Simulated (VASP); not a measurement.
VASP input:

File POSCAR:
```
Al
1
    0.0000000000     2.0250000000     2.0250000000
    2.0250000000     0.0000000000     2.0250000000
    2.0250000000     2.0250000000     0.0000000000
Al
2
Direct
  0.0000000000   0.0000000000   0.0000000000
  0.0000000000   0.0000000000   0.0000000000
```

### INCAR
```
SYSTEM = Al
PREC = Accurate
ENCUT = 400
EDIFF = 1E-6
NELM = 40
ALGO = Normal
LREAL = .FALSE.
LASPH = .TRUE.
ISMEAR = 1
SIGMA = 0.1
GGA = PE
LWAVE = .FALSE.
LCHARG = .FALSE.
ISIF = 2
```

File KPOINTS:
```
Automatic mesh
0
Gamma
12 12 12
0 0 0
```

POTCAR, in this order: Al (PBE.64 set). Program: vasp_std.

Question: What happens when VASP runs on this input?

Answer: There is a fault: one atom is typed twice, on or next to the same site. VASP stops with an error: VERY BAD NEWS! internal error in subroutine LATTYP: Cellvolume is zero ! -3 ----> I REFUSE TO CONTINUE WITH THIS SICK JOB ... BYE!!! <----

**standard output**
```
 POSCAR found type information on POSCAR Al
 POSCAR found :  1 types and       2 ions
 Reading from existing POTCAR
 Reading from existing POTCAR
 LDA part: xc-table for (Slater+PW92), standard interpolation

 -----------------------------------------------------------------------------
|                                                                             |
|           W    W    AA    RRRRR   N    N  II  N    N   GGGG   !!!           |
|           W    W   A  A   R    R  NN   N  II  NN   N  G    G  !!!           |
|           W    W  A    A  R    R  N N  N  II  N N  N  G       !!!           |
|           W WW W  AAAAAA  RRRRR   N  N N  II  N  N N  G  GGG   !            |
|           WW  WW  A    A  R   R   N   NN  II  N   NN  G    G                |
|           W    W  A    A  R    R  N    N  II  N    N   GGGG   !!!           |
|                                                                             |
|     The distance between some ions is very small. Please check the          |
|     nearest-neighbor list in the OUTCAR file.                               |
|     I HOPE YOU KNOW WHAT YOU ARE DOING!                                     |
|                                                                             |
 -----------------------------------------------------------------------------

 -----------------------------------------------------------------------------
|                                                                             |
|     EEEEEEE  RRRRRR   RRRRRR   OOOOOOO  RRRRRR      ###     ###     ###     |
|     E        R     R  R     R  O     O  R     R     ###     ###     ###     |
|     E        R     R  R     R  O     O  R     R     ###     ###     ###     |
|     EEEEE    RRRRRR   RRRRRR   O     O  RRRRRR       #       #       #      |
|     E        R   R    R   R    O     O  R   R                               |
|     E        R    R   R    R   O     O  R    R      ###     ###     ###     |
|     EEEEEEE  R     R  R     R  OOOOOOO  R     R     ###     ###     ###     |
|                                                                             |
|     VERY BAD NEWS! internal error in subroutine LATTYP: Cellvolume is       |
|     zero ! -3                                                               |
|                                                                             |
|       ---->  I REFUSE TO CONTINUE WITH THIS SICK JOB ... BYE!!! <----       |
|                                                                             |
 -----------------------------------------------------------------------------
```

To mend it, correct POSCAR.
### POSCAR
```
Al
1
    0.0000000000     2.0250000000     2.0250000000
    2.0250000000     0.0000000000     2.0250000000
    2.0250000000     2.0250000000     0.0000000000
Al
1
Direct
  0.0000000000   0.0000000000   0.0000000000
```
The mended run (PBE GGA, plane waves, VASP's PBE PAW potentials (set 64)) converges, and its OSZICAR ends with
```
   1 F= -.37531730E+01 E0= -.37534303E+01  d E =0.771969E-03
```

The compound is Al in the fcc structure. The cell was not relaxed at this level.
